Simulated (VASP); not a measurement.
# Sc2NOF (Sc2NOF MXene monolayer) in VASP: settings compared

The runs below take Sc2NOF (Sc2NOF MXene monolayer) through single point, with LDA, r2SCAN.

All numbers are computed with VASP 6.6.1; they aren't measurements. Logs are shortened: lines on timing, memory, paths and dates and some standing lists are left out, and cuts for length are marked.

### 1 The cell of the first run

The cell holds a slab with vacuum, 5 atoms: a = 3.218 Å, b = 3.218 Å, c = 22.543 Å, α = 90.00°, β = 90.00°, γ = 120.00°.

### 2 Single point, LDA

Contents of INCAR:

```
PREC     = Accurate       # precision mode
ENCUT    = 520            # plane-wave cutoff, eV
EDIFF    = 1E-6           # SCF threshold, eV
ISMEAR   = -1             # smearing method
SIGMA    = 0.05           # smearing width, eV
LREAL    = F              # projectors in reciprocal space
LASPH    = T              # aspherical terms in the spheres
NELM     = 60             # most SCF steps
ALGO     = Normal         # electronic algorithm
ISIF     = 2              # what is computed and relaxed
LWAVE    = F              # write WAVECAR
LCHARG   = T              # write CHGCAR
LDIPOL   = T            
IDIPOL   = 3            
DIPOL    = 0.5 0.5 0.504
LELF     = T              # ELF
LVHAR    = T            
LVACPOTAV= T            
EFIELD   = -0.1         
NBANDS   = 28             # bands
```

Contents of KPOINTS:

```
Automatic mesh
0
Gamma
  6 6 1
```

Contents of POSCAR:

```
Sc2NOF
1.0
    3.2181733159      0.0000000000      0.0000000000
   -1.6090866580      2.7870198454      0.0000000000
    0.0000000000      0.0000000000     22.5429739055
F Sc N O
1 2 1 1
Direct
    0.3333333333      0.6666666667      0.3992374758
    0.6666666667      0.3333333333      0.4517519478
    0.3333333333      0.6666666667      0.5682863183
    0.0000000000      0.0000000000      0.4979405351
    0.6666666667      0.3333333333      0.6007625242
```

Potentials or basis: VASP PAW LDA potentials, release 64 (F, Sc_sv, N, O).

Run with:

```sh
$ cat potpaw_LDA.64/F/POTCAR potpaw_LDA.64/Sc_sv/POTCAR potpaw_LDA.64/N/POTCAR potpaw_LDA.64/O/POTCAR > POTCAR
$ mpirun -np 1 vasp_std > vasp.out
```

OUTCAR:

```text
PREC = Accurate
   ENCUT = 520
   EDIFF = 1E-6
   ISMEAR = -1
   LREAL = F
   LASPH = T
   NELM = 60
   ISIF = 2

 ion  position               nearest neighbor table
   1  0.333  0.667  0.399-   2 2.20   2 2.20   2 2.20
   2  0.667  0.333  0.452-   4 2.13   4 2.13   4 2.13   1 2.20   1 2.20   1 2.20   3 3.22   3 3.22
                             3 3.22
   3  0.333  0.667  0.568-   5 2.00   5 2.00   5 2.00   4 2.44   4 2.44   4 2.44   2 3.22   2 3.22
                             2 3.22
   4  0.000  0.000  0.498-   2 2.13   2 2.13   2 2.13   3 2.44   3 2.44   3 2.44
   5  0.667  0.333  0.601-   3 2.00   3 2.00   3 2.00

  LATTYP: Found a hexagonal cell.
 ALAT       =     3.2181733159
 C/A-ratio  =     7.0048974038

  Lattice vectors:

 A1 = (   3.2181733159,   0.0000000000,   0.0000000000)
 A2 = (  -1.6090866580,   2.7870198454,   0.0000000000)
 A3 = (   0.0000000000,   0.0000000000,  22.5429739055)

Analysis of symmetry for initial positions (statically):
=====================================================================
 Subroutine PRICEL returns:
 Original cell was already a primitive cell.

 Routine SETGRP: Setting up the symmetry group for a
 hexagonal supercell.

 Subroutine GETGRP returns: Found  6 space group operations
 (whereof  6 operations were pure point group operations)
 out of a pool of 24 trial point group operations.

The static configuration has the point symmetry C_3v.

Analysis of symmetry for dynamics (positions and initial velocities):
=====================================================================
 An external electric field (EFIELD) may reduce the allowed symmetry operations
 Subroutine PRICEL returns:
 Original cell was already a primitive cell.

 Routine SETGRP: Setting up the symmetry group for a
 hexagonal supercell.

 Subroutine GETGRP returns: Found  6 space group operations
 (whereof  6 operations were pure point group operations)
 out of a pool of 24 trial point group operations.

The dynamic configuration has the point symmetry C_3v.

 Subroutine INISYM returns: Found  6 space group operations
 (whereof  6 operations are pure point group operations),
 and found     1 'primitive' translations

----------------------------------------------------------------------------------------

                                     Primitive cell

  volume of cell :     202.1905

  direct lattice vectors                    reciprocal lattice vectors
     3.218173316  0.000000000  0.000000000     0.310735284  0.179403100  0.000000000
    -1.609086658  2.787019845  0.000000000     0.000000000  0.358806200  0.000000000
     0.000000000  0.000000000 22.542973905     0.000000000  0.000000000  0.044359720

  length of vectors
     3.218173316  3.218173316 22.542973905     0.358806200  0.358806200  0.044359720

  position of ions in fractional coordinates (direct lattice)
     0.333333333  0.666666667  0.399237476
     0.666666667  0.333333333  0.451751948
     0.333333333  0.666666667  0.568286318
     0.000000000  0.000000000  0.497940535
     0.666666667  0.333333333  0.600762524

  ion indices of the primitive-cell ions
   primitive index   ion index
                 1           1
                 2           2
                 3           3
                 4           4
                 5           5

----------------------------------------------------------------------------------------

 KPOINTS: Automatic mesh

Automatic generation of k-mesh.
 Grid dimensions read from file:
 generate k-points for:    6    6    1

 Generating k-lattice:

  Cartesian coordinates                     Fractional coordinates (reciprocal lattice)
     0.051789214  0.029900517  0.000000000     0.166666667  0.000000000  0.000000000
     0.000000000  0.059801033  0.000000000     0.000000000  0.166666667  0.000000000
     0.000000000  0.000000000  0.044359720     0.000000000  0.000000000  1.000000000

  Length of vectors
     0.059801033  0.059801033  0.044359720

  Shift w.r.t. Gamma in fractional coordinates (k-lattice)
     0.000000000  0.000000000  0.000000000

 Subroutine IBZKPT returns following result:
 ===========================================

 Found      7 irreducible k-points:

 Following reciprocal coordinates:
            Coordinates               Weight
  0.000000  0.000000  0.000000      1.000000
  0.166667  0.000000  0.000000      6.000000
  0.333333  0.000000  0.000000      6.000000
  0.500000  0.000000  0.000000      3.000000
  0.166667  0.166667  0.000000      6.000000
  0.333333  0.166667  0.000000     12.000000
  0.333333  0.333333  0.000000      2.000000
   k-points           NKPTS =      7   k-points in BZ     NKDIM =      7   number of bands    NBANDS=     28
   number of dos      NEDOS =    301   number of ions     NIONS =      5
   total plane-waves  NPLWV =  96768
   dimension x,y,z NGX =    24 NGY =   24 NGZ =  168
   dimension x,y,z NGXF=    48 NGYF=   48 NGZF=  336
   ions per type =               1   2   1   1
   NGX,Y,Z   is equivalent  to a cutoff of  12.40, 12.40, 12.39 a.u.
   NGXF,Y,Z  is equivalent  to a cutoff of  24.80, 24.80, 24.78 a.u.
 SYSTEM =  unknown system
   PREC   = accura    normal or accurate (medium, high low for compatibility)
   ISTART =      0    job   : 0-new  1-cont  2-samecut
   ICHARG =      2    charge: 1-file 2-atom 10-const
   ISPIN  =      1    spin polarized calculation?
   LNONCOLLINEAR =      F non collinear calculations
   LSORBIT =      F    spin-orbit coupling
   LASPH  =      T    aspherical Exc in radial PAW
   ENCUT  =  520.0 eV  38.22 Ry    6.18 a.u.   5.98  5.98 41.91*2*pi/ulx,y,z
   NELM   =     60;   NELMIN=  2; NELMDL= -5     # of ELM steps
   EDIFF  = 0.1E-05   stopping-criterion for ELM
   LREAL  =      F    real-space projection
   EDIFFG = 0.1E-04   stopping-criterion for IOM
   NSW    =      0    number of steps for IOM
   IBRION =     -1    ionic relax: 0-MD 1-quasi-New 2-CG
   NFREE  =      0    steps in history (QN), initial steepest desc. (CG)
   ISIF   =      2    stress and relaxation
   ISYM   =      2    0-nonsym 1-usesym 2-fastsym
   POTIM  = 0.5000    time-step for ionic-motion
   TEBEG  =    0.0;   TEEND  =   0.0 temperature during run
   PSTRESS=    0.0 pullay stress
   NELECT =      40.0000    total number of electrons
   NUPDOWN=      -1.0000    fix difference up-down
   EMIN   =  10.00;   EMAX   =-10.00  energy-range for DOS
   EFERMI =   0.00;   METHOD = LEGACY
   ISMEAR =    -1;   SIGMA  =   0.05  broadening in eV -4-tet -1-fermi 0-gaus
   EFERMI_NEDOS =   21; number of points for ismear=-14 and -15
   IALGO  =     38    algorithm
   IMIX   =      4    mixing-type and parameters
     AMIX     =   0.40;   BMIX     =  1.00
     AMIX_MAG =   1.60;   BMIX_MAG =  1.00
  volume/ion in A,a.u.               =      40.44       272.89
  Fermi-wavevector in a.u.,A,eV,Ry     =   0.953911  1.802631 12.380574  0.909946
  Thomas-Fermi vector in A             =   2.082610
   LORBIT       =      0    0 simple, 1 ext, 2 COOP (PROOUT), +10 PAW based schemes
   GGA     = CA    functional components
   LHFCALC =     F    Hartree Fock is set to
   AEXX    =    0.0000 exact exchange contribution
   IVDW    =     0    specifies the selected vdW correction
   LEPSILON=     F    determine dielectric tensor
   LRPA    =     F    only Hartree local field effects (RPA)
 non-spin polarized calculation
  energy-cutoff  :      520.00
  volume of cell :      202.19
 maximum number of plane-waves:      5484
 NGX is ok and might be reduce to    24
   NGX = 11   NGY = 11   NGZ = 83

 dipolmoment           0.000000      0.000000     -0.000008 electrons x Angstroem

 number of electron      40.0000003 magnetization

 dipolmoment           0.000000      0.000000      0.022489 electrons x Angstroem

 Free energy of the ion-electron system (eV)
  ---------------------------------------------------
  ext. energy  EPLUGINS =         0.00000000
  ---------------------------------------------------
  free energy    TOTEN  =       -45.44701653 eV

  energy without entropy =      -45.44701653  energy(sigma->0) =      -45.44701653

 E-fermi :  -3.4547     XC(G=0):  -3.8306

 val. band max:       -4.5641750678   @ k =   0.0000   0.0000   0.0000
 cond. band min:      -0.9956212189   @ k =   0.5000   0.0000   0.0000
 fundamental gap:      3.5685538489
 Fermi energy:        -3.4546945589

 k-point     1 :       0.0000    0.0000    0.0000
  band No.  band energies     occupation
      1     -51.4506      2.00000
      2     -50.6488      2.00000
      3     -30.7361      2.00000
      4     -30.2306      2.00000
      5     -30.2306      2.00000
      6     -29.7447      2.00000
[... 20 lines left out ...]
     27       1.4880      0.00000
     28       2.2025      0.00000

 k-point     2 :       0.1667    0.0000    0.0000
  band No.  band energies     occupation
      1     -51.4345      2.00000
      2     -50.6317      2.00000
      3     -30.6884      2.00000
      4     -30.4042      2.00000
      5     -30.2578      2.00000
      6     -29.7419      2.00000
[... 20 lines left out ...]
     27       1.8385      0.00000
     28       2.5552      0.00000

 k-point     3 :       0.3333    0.0000    0.0000
  band No.  band energies     occupation
      1     -51.4022      2.00000
      2     -50.5973      2.00000
      3     -30.7747      2.00000
      4     -30.5296      2.00000
      5     -30.3118      2.00000
      6     -29.9773      2.00000
[... 20 lines left out ...]
     27       2.0443      0.00000
     28       2.5746      0.00000

 k-point     4 :       0.5000    0.0000    0.0000
  band No.  band energies     occupation
      1     -51.3859      2.00000
      2     -50.5801      2.00000
      3     -30.9143      2.00000
      4     -30.4848      2.00000
      5     -30.3385      2.00000
      6     -30.1184      2.00000
[... 20 lines left out ...]
     27       2.0542      0.00000
     28       2.3976      0.00000

 k-point     5 :       0.1667    0.1667    0.0000
  band No.  band energies     occupation
      1     -51.4103      2.00000
      2     -50.6060      2.00000
      3     -30.6828      2.00000
      4     -30.5444      2.00000
      5     -30.3303      2.00000
      6     -29.8794      2.00000
[... 20 lines left out ...]
     27       2.0422      0.00000
     28       2.7786      0.00000

 k-point     6 :       0.3333    0.1667    0.0000
  band No.  band energies     occupation
      1     -51.3860      2.00000
      2     -50.5801      2.00000
      3     -30.8300      2.00000
      4     -30.4935      2.00000
      5     -30.4268      2.00000
      6     -30.0510      2.00000
[... 20 lines left out ...]
     27       2.1672      0.00000
     28       2.6493      0.00000

 k-point     7 :       0.3333    0.3333    0.0000
  band No.  band energies     occupation
      1     -51.3778      2.00000
      2     -50.5714      2.00000
      3     -30.7576      2.00000
      4     -30.6011      2.00000
      5     -30.4640      2.00000
      6     -30.0217      2.00000
[... 20 lines left out ...]
     27       2.3542      0.00000
     28       2.6594      0.00000

------------------------ aborting loop because EDIFF is reached ----------------------------------------

  FORCE on cell =-STRESS in cart. coord.  units (eV):
  Direction    XX          YY          ZZ          XY          YZ          ZX
  --------------------------------------------------------------------------------------
  -------------------------------------------------------------------------------------
  Total       -2.4399224     -2.4399224     -1.9205101      0.0000000      0.0000000      0.0000000
  in kB      -19.3341860    -19.3341860    -15.2183120      0.0000000      0.0000000      0.0000000
  external PRESSURE =     -17.9622280 kB  Pullay stress =       0.0000000 kB

 VOLUME and BASIS-vectors are now :
 -----------------------------------------------------------------------------
  energy-cutoff  :      520.00
  volume of cell :      202.19
      direct lattice vectors                 reciprocal lattice vectors
     3.218173316  0.000000000  0.000000000     0.310735284  0.179403100  0.000000000
    -1.609086658  2.787019845  0.000000000     0.000000000  0.358806200  0.000000000
     0.000000000  0.000000000 22.542973905     0.000000000  0.000000000  0.044359720

 POSITION                                       TOTAL-FORCE (eV/Angst)
 -----------------------------------------------------------------------------------
     -0.00000      1.85801      9.00000         0.000000      0.000000      0.456742
      1.60909      0.92901     10.18383         0.000000     -0.000000     -0.037063
     -0.00000      1.85801     12.81086        -0.000000      0.000000      0.047336
      0.00000      0.00000     11.22506         0.000000      0.000000     -0.064621
      1.60909      0.92901     13.54297        -0.000000     -0.000000     -0.402394
 -----------------------------------------------------------------------------------
    total drift:                                0.000000      0.000000      0.000056

  FREE ENERGIE OF THE ION-ELECTRON SYSTEM (eV)
  ---------------------------------------------------
  free  energy   TOTEN  =       -45.4470165289 eV

  energy  without entropy=      -45.4470165288  energy(sigma->0) =      -45.44701653

 vacuum level on the upper side and lower side of the slab         3.922         1.906
```

Run time: 48 s. Hardware: 1 thread of AMD EPYC 9R45 (Zen 5), shared host; peak memory 0.23 GiB.

What came out:

```yaml
Free_energy: -45.4470 eV
Largest_force: 0.457 eV/Å
Band_gap_on_the_k_mesh: 3.57 eV, indirect (least direct gap 3.84 eV)
```

Forces in eV/Å, atoms in the order of the input:
```
F    0.000  0.000  0.457
Sc   0.000  0.000 -0.037
Sc   0.000  0.000  0.047
N    0.000  0.000 -0.065
O    0.000  0.000 -0.402
```

Levels at points of the mesh, in eV from the valence-band top:
```
           k point  band 16  band 17  band 18  band 19  band 20  band 21  band 22  band 23  band 24  band 25
(0.00, 0.00, 0.00)    -2.05    -2.05    -0.43     0.00     0.00     4.18     4.18     4.52     5.55     5.55
(0.50, 0.00, 0.00)    -1.71    -1.28    -0.96    -0.45    -0.37     3.57     5.29     5.58     5.63     5.98
```

(Continued in part 2 of 2.)
